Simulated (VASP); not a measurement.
Here is the system:

```xyz
2
Lattice="0.0000 2.1903 2.1903 2.1903 0.0000 2.1903 2.1903 2.1903 0.0000" Properties=species:S:1:pos:R:3 pbc="T T T"
Nb     0.0000     0.0000     0.0000
C      2.1903     2.1903     2.1903
```

Level of theory: SCAN meta-GGA, VASP's PBE PAW potentials (set 64) (plane waves; VASP). Settings: 520 eV cut-off, 14×14×14 Γ-centred mesh, first-order Methfessel-Paxton smearing of 0.10 eV, potentials Nb_sv C.

Q: Give the stress tensor in GPa (positive for a compressed cell).

A: 
```
22.23   0.00   0.00
 0.00  22.23   0.00
 0.00   0.00  22.23
```
The pressure is its mean diagonal, 22.23 GPa.

The compound is NbC in the rock salt structure. This cell is one point of a volume scan, at 0.94 of the reference volume. The electron count is odd and the run is not spin-polarised, which forces a metal.
